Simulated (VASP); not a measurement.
**Ga2PN (ordered alloy on zincblende lattice): a PBE single-point calculation in VASP**

INCAR

```
NBANDS = 26
ENCUT = 520
LCHARG = .TRUE.
LWAVE = .FALSE.
ISIF = 2
ISMEAR = -1
NELM = 120
NSW = 0
IBRION = -1
PREC = Accurate
GGA = PE
LASPH = .TRUE.
EDIFF = 1E-7
SIGMA = 0.02
LREAL = .FALSE.
LELF = .TRUE.
```

KPOINTS

```
KPOINTS created by Atomic Simulation Environment
0
Gamma
8 8 8
0 0 0
```

KPOINTS_OPT

```
special points
11
Reciprocal
0.0000000000 0.0000000000 0.0000000000 1
0.5000000000 0.0000000000 0.0000000000 1
0.5000000000 0.1870394720 -0.1870394720 1
0.8129605280 0.5000000000 0.1870394720 1
0.5000000000 0.5000000000 0.5000000000 1
0.3435197360 0.0000000000 -0.3435197360 1
0.6564802640 0.3435197360 0.0000000000 1
0.5000000000 0.5000000000 0.0000000000 1
0.6564802640 0.6564802640 0.1870394720 1
0.8129605280 0.3435197360 0.3435197360 1
0.1000000000 0.0000000000 0.0000000000 1
```

POSCAR

```
N  P  Ga
 1.0000000000000000
     1.7612221320584602    1.0168420720466784    5.8167776010954464
    -1.7612221320584602    1.0168420720466784    5.8167776010954464
     0.0000000000000000   -2.0336841440933568    5.8167776010954464
 N   P   Ga
   1   1   2
Cartesian
 -0.0000000000000000 -0.0000000000000000  0.0124296249898385
 -0.0000000000000000 -0.0000000000000000  8.7464161638125830
 -0.0000000000000000  0.0000000000000001 11.0877458834334774
 -0.0000000000000000  0.0000000000000000  1.9663243318720274
```

VASP ran with the recommended PBE PAW datasets (36 valence electrons in the cell).

Command

```
mpirun -np 1 vasp_std
```

OSZICAR

```
N       E                     dE             d eps       ncg     rms          rms(c)
DAV:   1     0.252766327026E+03    0.25277E+03   -0.17242E+04  3472   0.228E+03
DAV:   2     0.995308014746E+01   -0.24281E+03   -0.23179E+03  3660   0.462E+02
DAV:   3    -0.212584093441E+02   -0.31211E+02   -0.30658E+02  4206   0.131E+02
DAV:   4    -0.223967515511E+02   -0.11383E+01   -0.11325E+01  3920   0.258E+01
DAV:   5    -0.224259316896E+02   -0.29180E-01   -0.29129E-01  4358   0.382E+00    0.897E+00
DAV:   6    -0.203309870532E+02    0.20949E+01   -0.64099E+00  5512   0.341E+01    0.460E+00
DAV:   7    -0.202255595376E+02    0.10543E+00   -0.10680E+00  4110   0.826E+00    0.277E+00
DAV:   8    -0.202192195619E+02    0.63400E-02   -0.35210E-01  4774   0.518E+00    0.106E+00
DAV:   9    -0.202112725325E+02    0.79470E-02   -0.63727E-02  4610   0.300E+00    0.701E-01
DAV:  10    -0.202135325440E+02   -0.22600E-02   -0.10693E-02  4278   0.170E+00    0.279E-01
DAV:  11    -0.202123408082E+02    0.11917E-02   -0.42372E-03  5042   0.915E-01    0.101E-01
DAV:  12    -0.202124703469E+02   -0.12954E-03   -0.11855E-03  3580   0.196E-01    0.422E-02
DAV:  13    -0.202125100990E+02   -0.39752E-04   -0.59885E-05  4010   0.105E-01    0.156E-02
DAV:  14    -0.202125128818E+02   -0.27828E-05   -0.14560E-05  4166   0.690E-02    0.717E-03
DAV:  15    -0.202125134571E+02   -0.57531E-06   -0.21638E-06  4296   0.156E-02    0.274E-03
DAV:  16    -0.202125134504E+02    0.66684E-08   -0.31564E-07  3708   0.770E-03
   1 F= -.20212513E+02 E0= -.20212056E+02  d E =-.914278E-03
       N       E                     dE             ncg
DAV:   1     0.472224090345E+04   -0.10271E+05      600
DAV:   2     0.213296625695E+04   -0.25893E+04      604
DAV:   3     0.181358177635E+04   -0.31938E+03      710
DAV:   4     0.180267198596E+04   -0.10910E+02      680
DAV:   5     0.180243173202E+04   -0.24025E+00      742
DAV:   6     0.180242028779E+04   -0.11444E-01      816
DAV:   7     0.180242019464E+04   -0.93146E-04      734
DAV:   8     0.180242019208E+04   -0.25588E-05      816
DAV:   9     0.180242019207E+04   -0.13771E-07      522
```

From OUTCAR

```
k-points           NKPTS =     65   k-points in BZ     NKDIM =     65   number of bands    NBANDS=     26

   NELECT =      36.0000    total number of electrons

   dimension x,y,z NGX =    48 NGY =   48 NGZ =   48
   dimension x,y,z NGXF=    96 NGYF=   96 NGZF=   96

  energy-cutoff  :      520.00
  volume of cell :       62.50
      direct lattice vectors                 reciprocal lattice vectors
     1.761222132  1.016842072  5.816777601     0.283893775  0.163906148  0.057305497
    -1.761222132  1.016842072  5.816777601    -0.283893775  0.163906148  0.057305497
     0.000000000 -2.033684144  5.816777601     0.000000000 -0.327812295  0.057305497

 k-points in reciprocal lattice and weights: KPOINTS created by Atomic Simulation Env
   0.00000000  0.00000000  0.00000000       0.002
   0.12500000  0.00000000 -0.00000000       0.012
   0.25000000  0.00000000 -0.00000000       0.012
   0.37500000  0.00000000  0.00000000       0.012
   0.50000000  0.00000000 -0.00000000       0.006
   0.12500000  0.12500000 -0.00000000       0.012
   0.25000000  0.12500000 -0.00000000       0.023
   0.37500000  0.12500000 -0.00000000       0.023
   ...

 E-fermi :   5.9670

 k-point     1 :       0.0000    0.0000    0.0000
  band No.  band energies     occupation
      1     -10.3586      2.00000
      2      -9.4369      2.00000
      3      -9.4369      2.00000
      4      -9.4019      2.00000
      5      -9.3482      2.00000
      6      -9.3482      2.00000
      7      -8.9516      2.00000
      8      -8.9516      2.00000
      9      -8.7926      2.00000
     10      -8.7926      2.00000
     11      -8.7566      2.00000
     12      -6.2299      2.00000
     13      -1.8840      2.00000
     14       3.2347      2.00000
     15       3.2347      2.00000
     16       4.4824      2.00000
     17       4.9236      2.00000
     18       6.0372      0.05811
     19       6.0372      0.05811
     20       9.8785      0.00000
     21      10.9381      0.00000
     22      10.9381      0.00000
     23      11.2873      0.00000
     24      12.0759      0.00000
     25      12.0759      0.00000
     26      13.5789      0.00000

 k-point     2 :       0.1250    0.0000   -0.0000
  band No.  band energies     occupation
      1     -10.3287      2.00000
      2      -9.4787      2.00000
      3      -9.4267      2.00000
      4      -9.3553      2.00000
      5      -9.3455      2.00000
      6      -9.3033      2.00000
      7      -8.9838      2.00000
      8      -8.9404      2.00000
      9      -8.8040      2.00000
     10      -8.7929      2.00000
     11      -8.6492      2.00000
     12      -6.0694      2.00000
     13      -1.7018      2.00000
     14       2.1766      2.00000
     15       3.0653      2.00000
     16       4.3443      2.00000
     17       4.5556      2.00000
     18       5.6151      2.00000
     19       5.9901      0.47965
     20      10.1208      0.00000
     21      11.0004      0.00000
     22      11.2893      0.00000
     23      11.5087      0.00000
     24      11.7876      0.00000
     25      12.4914      0.00000
     26      14.0083      0.00000

 k-point     3 :       0.2500    0.0000   -0.0000
  band No.  band energies     occupation
      1     -10.2785      2.00000
      2      -9.4892      2.00000
      3      -9.4075      2.00000
      4      -9.3675      2.00000
      5      -9.3331      2.00000
      6      -9.1721      2.00000
      7      -9.0346      2.00000
      8      -8.9150      2.00000
      9      -8.8256      2.00000
     10      -8.7916      2.00000
     11      -8.3428      2.00000
     12      -5.6160      2.00000
     13      -1.2834      2.00000
     14       0.8436      2.00000
     15       2.3751      2.00000
     16       2.6943      2.00000
     17       3.7675      2.00000
     18       4.8464      2.00000
     19       7.2445      0.00000
     20       9.3549      0.00000
     21      10.0021      0.00000
     22      11.4468      0.00000
     23      12.2193      0.00000
     24      13.3019      0.00000
     25      13.8617      0.00000
     26      14.0430      0.00000

 k-point     4 :       0.3750    0.0000    0.0000
  band No.  band energies     occupation
      1     -10.2532      2.00000
      2      -9.4803      2.00000
      3      -9.3971      2.00000
      4      -9.3791      2.00000
      5      -9.3112      2.00000
      6      -9.1029      2.00000
      7      -9.0526      2.00000
      8      -8.8940      2.00000
      9      -8.8447      2.00000
     10      -8.7857      2.00000
     11      -7.9083      2.00000
     12      -5.0180      2.00000
     13      -1.2537      2.00000
     14       0.2105      2.00000
     15       0.8741      2.00000
     16       2.3649      2.00000
     17       2.8208      2.00000
     18       4.2562      2.00000
     19       7.9104      0.00000
     20       8.9862      0.00000
     21       9.5426      0.00000
     22      10.8776      0.00000
     23      12.4912      0.00000
     24      13.4021      0.00000
     25      14.1203      0.00000
     26      15.1842      0.00000

 k-point     5 :       0.5000    0.0000   -0.0000
  band No.  band energies     occupation
      1     -10.2481      2.00000
      2      -9.4749      2.00000
      3      -9.3949      2.00000
      4      -9.3834      2.00000
      5      -9.2998      2.00000
      6      -9.1075      2.00000
      7      -9.0329      2.00000
      8      -8.8871      2.00000
      9      -8.8521      2.00000
     10      -8.7813      2.00000
     11      -7.6740      2.00000
     12      -4.7027      2.00000
     13      -1.3279      2.00000
     14      -0.6478      2.00000
     15       1.5484      2.00000
     16       1.8192      2.00000
     17       2.2381      2.00000
     18       4.0426      2.00000
     19       8.0077      0.00000
     20       8.9747      0.00000
     21       9.3158      0.00000
     22      10.7521      0.00000
     23      12.5457      0.00000
     24      13.3756      0.00000
     25      13.9602      0.00000
     26      14.9902      0.00000

 k-point     6 :       0.1250    0.1250   -0.0000
  band No.  band energies     occupation
      1     -10.3277      2.00000
      2      -9.4780      2.00000
      3      -9.4271      2.00000
      4      -9.3547      2.00000
      5      -9.3455      2.00000
      6      -9.3026      2.00000
      7      -8.9836      2.00000
      8      -8.9401      2.00000
      9      -8.8038      2.00000
     10      -8.7926      2.00000
     11      -8.6429      2.00000
     12      -6.1063      2.00000
     13      -1.6328      2.00000
     14       2.1817      2.00000
     15       3.0359      2.00000
     16       4.0921      2.00000
     17       4.7527      2.00000
     18       5.6859      2.00000
     19       5.9785      0.72010
     20      10.0675      0.00000
     21      10.9836      0.00000
     22      11.3382      0.00000
     23      11.3978      0.00000
     24      11.8017      0.00000
     25      12.5714      0.00000
     26      14.0338      0.00000

 k-point     7 :       0.2500    0.1250   -0.0000
  band No.  band energies     occupation
      1     -10.2891      2.00000
      2      -9.4891      2.00000
      3      -9.4140      2.00000
      4      -9.3611      2.00000
      5      -9.3405      2.00000
      6      -9.2038      2.00000
      7      -9.0161      2.00000
      8      -8.9255      2.00000
      9      -8.8173      2.00000
     10      -8.7939      2.00000
     11      -8.4323      2.00000
     12      -5.8176      2.00000
     13      -1.2907      2.00000
     14       1.2294      2.00000
     15       2.5395      2.00000
     16       3.0788      2.00000
     17       3.9899      2.00000
     18       4.8359      2.00000
     19       7.0246      0.00000
     20      10.1426      0.00000
     21      10.4802      0.00000
     22      11.1864      0.00000
     23      11.7307      0.00000
     24      12.2072      0.00000
     25      13.4098      0.00000
     26      14.4377      0.00000

 k-point     8 :       0.3750    0.1250   -0.0000
  band No.  band energies     occupation
      1     -10.2569      2.00000
      2      -9.4845      2.00000
      3      -9.4047      2.00000
      4      -9.3703      2.00000
      5      -9.3252      2.00000
      6      -9.1120      2.00000
      7      -9.0419      2.00000
      8      -8.9072      2.00000
      9      -8.8336      2.00000
     10      -8.7931      2.00000
     11      -8.0475      2.00000
     12      -5.2565      2.00000
     13      -1.1124      2.00000
     14       0.5845      2.00000
     15       1.2728      2.00000
     16       2.2151      2.00000
     17       3.0505      2.00000
     18       4.0077      2.00000
     19       8.1656      0.00000
     20       9.4730      0.00000
     21      10.2105      0.00000
     22      11.1447      0.00000
     23      11.6690      0.00000
     24      12.8416      0.00000
     25      13.8887      0.00000
     26      14.5947      0.00000

 ...

  Total        1.4053702      1.4053702      1.6374480      0.0000000      0.0000000      0.0000000
  in kB       36.0246667     36.0246667     41.9736507      0.0000000      0.0000000      0.0000000
  external PRESSURE =      38.0076614 kB  Pullay stress =       0.0000000 kB

 POSITION                                       TOTAL-FORCE (eV/Angst)
 -----------------------------------------------------------------------------------
      0.00000      0.00000      0.01243         0.000000      0.000000     -0.110197
      0.00000      0.00000      8.74642         0.000000      0.000000      0.114500
      0.00000      0.00000     11.08775         0.000000     -0.000000      0.026724
      0.00000      0.00000      1.96632         0.000000      0.000000     -0.031027
 -----------------------------------------------------------------------------------
    total drift:                               -0.000000      0.000000     -0.000290

  FREE ENERGIE OF THE ION-ELECTRON SYSTEM (eV)
  ---------------------------------------------------
  free  energy   TOTEN  =       -20.2125134504 eV

  energy  without entropy=      -20.2115991719  energy(sigma->0) =      -20.21205631
```

```
gap between bands v and c : -0.29 eV (bands overlap: a metal)
least direct gap          : 0.00 eV
pressure                  : 3.8 GPa
largest force             : 0.11 eV/Å
```

Band v is the last that the valence electrons fill when counted band by band, and c is the next.

The run took about 2.2 min on one core of a shared host (Intel Xeon 6975P-C) and held 0.4 GiB at most.
